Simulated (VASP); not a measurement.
Level of theory: modified Becke-Johnson potential (mBJ), VASP's LDA PAW potentials (set 64) (plane waves; VASP 6.6.1).

Input for VASP

**KPOINTS_OPT**
```
k-points along high-symmetry lines
15
Line-mode
Reciprocal
  0.000000   0.000000   0.000000 ! GAMMA
  0.500000   0.500000   0.000000 ! S

  0.000000   0.000000   0.000000 ! GAMMA
  0.000000   0.000000   0.500000 ! Z

  0.000000   0.000000   0.000000 ! GAMMA
  0.500000   0.000000   0.000000 ! X

  0.000000   0.000000   0.000000 ! GAMMA
  0.000000   0.500000   0.000000 ! Y

  0.000000   0.000000   0.000000 ! GAMMA
  0.500000   0.000000   0.500000 ! U

  0.000000   0.000000   0.000000 ! GAMMA
  0.000000   0.500000   0.500000 ! T

  0.500000   0.500000   0.000000 ! S
  0.500000   0.500000   0.500000 ! R

  0.000000   0.000000   0.500000 ! Z
  0.500000   0.500000   0.500000 ! R
```

### POSCAR
```
Ge
5.6178740
  0.7081402203   0.0000000000   0.0000000000
  0.0000000000   0.7081402203   0.0000000000
  0.0000000000   0.0000000000   1.0000000812
Ge
4
Cartesian
  0.0000000000   0.0000000000   0.0000000000
  0.3540701101   0.0000000000   0.2500000203
  0.3540701101   0.3540701101   0.5000000406
  0.0000000000   0.3540701101   0.7500000609
```

KPOINTS:
```
Automatic mesh
0
G
8 8 6
```

### INCAR
```
SYSTEM=Ge
PREC=Accurate; ENCUT=400; LREAL=.FALSE.
LASPH=.TRUE.
EDIFF=1E-6; NELM=200; ALGO=Normal
LMAXMIX=4; LMIXTAU=.TRUE.
ISMEAR=0; SIGMA=0.05
METAGGA=MBJ
ISIF=0
LWAVE=.FALSE.; LCHARG=.FALSE.; LORBIT=11
```

POTCAR, in this order: Ge_d (LDA.64 set). Program: vasp_std. Read from the step before: WAVECAR.

What VASP printed:

**OSZICAR**
```
       N       E                     dE             d eps       ncg     rms          rms(c)
DAV:   1    -0.961281094827E+02   -0.96128E+02   -0.66130E+00  4973   0.334E+01    0.249E+00
DAV:   2    -0.962820034255E+02   -0.15389E+00   -0.30281E+00  3978   0.111E+01    0.205E+00
DAV:   3    -0.954101267360E+02    0.87188E+00   -0.26391E-01  4563   0.415E+00    0.131E+00
DAV:   4    -0.942569038364E+02    0.11532E+01   -0.28966E-01  4031   0.310E+00    0.392E-01
DAV:   5    -0.939874974165E+02    0.26941E+00   -0.25265E-01  4028   0.319E+00    0.211E-01
DAV:   6    -0.938132685761E+02    0.17423E+00   -0.72835E-02  3968   0.121E+00    0.724E-02
DAV:   7    -0.937386817673E+02    0.74587E-01   -0.36857E-03  5206   0.319E-01    0.323E-02
DAV:   8    -0.937171054900E+02    0.21576E-01   -0.23531E-03  4643   0.166E-01    0.182E-02
DAV:   9    -0.937292756506E+02   -0.12170E-01   -0.21759E-04  5020   0.191E-01    0.103E-02
DAV:  10    -0.937177773865E+02    0.11498E-01   -0.17339E-04  4121   0.544E-02    0.703E-03
DAV:  11    -0.937265663579E+02   -0.87890E-02   -0.31275E-05  3173   0.242E-02    0.262E-03
DAV:  12    -0.937259329076E+02    0.63345E-03   -0.11563E-06  2979   0.111E-02    0.181E-03
DAV:  13    -0.937260608305E+02   -0.12792E-03   -0.17845E-06  2883   0.718E-03    0.971E-04
DAV:  14    -0.937272483716E+02   -0.11875E-02   -0.39847E-07  2536   0.450E-03    0.720E-04
DAV:  15    -0.937274303118E+02   -0.18194E-03   -0.10259E-07  2081   0.257E-03    0.669E-04
DAV:  16    -0.937277124083E+02   -0.28210E-03   -0.26219E-08  2038   0.117E-03    0.482E-04
DAV:  17    -0.937280803032E+02   -0.36789E-03   -0.13359E-08  2033   0.115E-03    0.218E-04
DAV:  18    -0.937282890183E+02   -0.20872E-03   -0.81579E-09  2025   0.766E-04    0.662E-05
DAV:  19    -0.937283943175E+02   -0.10530E-03   -0.51762E-09  2022   0.581E-04    0.354E-05
DAV:  20    -0.937283827789E+02    0.11539E-04   -0.29873E-09  2022   0.399E-04    0.395E-05
DAV:  21    -0.937283935709E+02   -0.10792E-04   -0.11294E-09  2019   0.276E-04    0.364E-05
DAV:  22    -0.937284136800E+02   -0.20109E-04   -0.44502E-10  2019   0.145E-04    0.269E-05
DAV:  23    -0.937284321950E+02   -0.18515E-04   -0.18759E-10  2019   0.933E-05    0.181E-05
DAV:  24    -0.937284515678E+02   -0.19373E-04   -0.11346E-10  2019   0.693E-05    0.669E-06
DAV:  25    -0.937284537558E+02   -0.21880E-05   -0.41438E-11  2018   0.423E-05    0.591E-06
DAV:  26    -0.937284609624E+02   -0.72066E-05   -0.85871E-12  2016   0.310E-05    0.184E-06
DAV:  27    -0.937284600284E+02    0.93401E-06   -0.32115E-12  2016   0.156E-05
   1 F= -.93728460E+02 E0= -.93728460E+02  d E =-.788242E-14
       N       E                     dE             ncg
       N       E                     dE             ncg
```

**OUTCAR**
```
------------------------ aborting loop because EDIFF is reached ----------------------------------------
  volume of cell :       88.91
      direct lattice vectors                 reciprocal lattice vectors
     3.978242532  0.000000000  0.000000000     0.251367279  0.000000000  0.000000000
     0.000000000  3.978242532  0.000000000     0.000000000  0.251367279  0.000000000
     0.000000000  0.000000000  5.617874456     0.000000000  0.000000000  0.178003266
 POSITION                                       TOTAL-FORCE (eV/Angst)
 -----------------------------------------------------------------------------------
      0.00000      0.00000      0.00000        -0.000000      0.000000     -0.000000
      1.98912      0.00000      1.40447        -0.000000      0.000000      0.000000
      1.98912      1.98912      2.80894         0.000000     -0.000000     -0.000000
      0.00000      1.98912      4.21341        -0.000000      0.000000     -0.000000
 -----------------------------------------------------------------------------------
    total drift:                                0.000000      0.000000      0.000000
  FREE ENERGIE OF THE ION-ELECTRON SYSTEM (eV)
  ---------------------------------------------------
  free  energy   TOTEN  =       -93.7284600284 eV

  energy  without entropy=      -93.7284600284  energy(sigma->0) =      -93.72846003

     CMBJ =    1.0000

     CMBJA=   -0.0120

     CMBJB=    1.0230

     CMBJE=    0.5000

    CMBJ =    1.2171

 total charge

# of ion       s       p       d       tot
------------------------------------------
    1        1.006   1.280  10.023  12.309
    2        1.006   1.280  10.023  12.309
    3        1.006   1.280  10.023  12.309
    4        1.006   1.280  10.023  12.309
--------------------------------------------------
tot          4.023   5.121  40.093  49.237
```
(Selected blocks of OUTCAR.)

File OUTCAR:
```
 val. band max:        5.2566436800   @ k =   0.0000   0.0000   0.0000

 cond. band min:       6.0425940029   @ k =   0.5000   0.0000   0.5000


 Fermi energy:         5.4967169656

 k-point     1 :       0.0000    0.0000    0.0000
  band No.  band energies     occupation
      1     -20.1058      2.00000
      2     -20.1058      2.00000
      3     -20.0722      2.00000
      4     -20.0722      2.00000
      5     -20.0719      2.00000
      6     -20.0046      2.00000
      7     -20.0046      2.00000
      8     -20.0032      2.00000
      9     -20.0030      2.00000
     10     -19.8890      2.00000
     11     -19.8890      2.00000
     12     -19.8435      2.00000
     13     -19.8435      2.00000
     14     -19.8174      2.00000
     15     -19.8174      2.00000
     16     -19.8162      2.00000
     17     -19.7809      2.00000
     18     -19.7801      2.00000
     19     -19.7636      2.00000
     20     -19.7636      2.00000
     21      -7.4812      2.00000
     22      -3.5038      2.00000
     23      -3.5038      2.00000
     24       2.1913      2.00000
     25       2.1913      2.00000
     26       5.2417      2.00000
     27       5.2417      2.00000
     28       5.2566      2.00000
     29       6.2215      0.00000
     30       6.4516      0.00000
     31       6.4516      0.00000
     32       8.0728      0.00000
     33       8.0733      0.00000

 k-point     2 :       0.1250    0.0000    0.0000
  band No.  band energies     occupation
      1     -20.1125      2.00000
      2     -20.1059      2.00000
      3     -20.0772      2.00000
      4     -20.0750      2.00000
      5     -20.0708      2.00000
      6     -20.0044      2.00000
      7     -19.9979      2.00000
      8     -19.9952      2.00000
      9     -19.9866      2.00000
     10     -19.8923      2.00000
     11     -19.8877      2.00000
     12     -19.8618      2.00000
     13     -19.8435      2.00000
     14     -19.8239      2.00000
     15     -19.8232      2.00000
...
```

mBJ is a potential without an energy functional, so only the levels count.

The crystal is Ge in the diamond structure, as a periodic bulk cell without vacuum that stands for a film at an in-plane strain of +0 % and +0 %. Its c/a of 1.4121 is slightly below the √2 of cubic diamond, and this small leftover distortion splits the top of the valence band at Γ, which is threefold in the cubic crystal without spin–orbit coupling. Spin–orbit coupling, left out here, would split it too. The four-atom cell folds the zone: its point U (0.5, 0, 0.5) is an L point of the primitive cell.
